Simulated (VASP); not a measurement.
Input:

```xyz
4
Lattice="2.1757 -3.7685 0.0000 2.1757 3.7685 0.0000 0.0000 0.0000 5.9366" Properties=species:S:1:pos:R:3 pbc="T T T"
Mn     0.0000     0.0000     2.9683
Mn     0.0000     0.0000     0.0000
Sb     2.1757     1.2562     1.4842
Sb     2.1757    -1.2562     4.4525
```
Starting moments (μB, in the order of the record's atoms Mn Mn Sb Sb): -3.4 -3.4 0.1 0.1.

All values below come from vdW-DF2, VASP's PBE PAW potentials (set 64) (plane waves; VASP). Run with 520 eV cut-off, 8×8×5 Γ-centred mesh, first-order Methfessel-Paxton smearing of 0.10 eV, potentials Mn_pv Sb.

Problem. Give the stress tensor in GPa (positive for a compressed cell).

Solution. 
```
-2.85   0.00   0.00
 0.00  -2.85   0.00
 0.00   0.00  -2.79
```
The pressure is its mean diagonal, -2.83 GPa.

The compound is MnSb in the NiAs type structure. This cell is one point of a volume scan, at 1.06 of the reference volume.
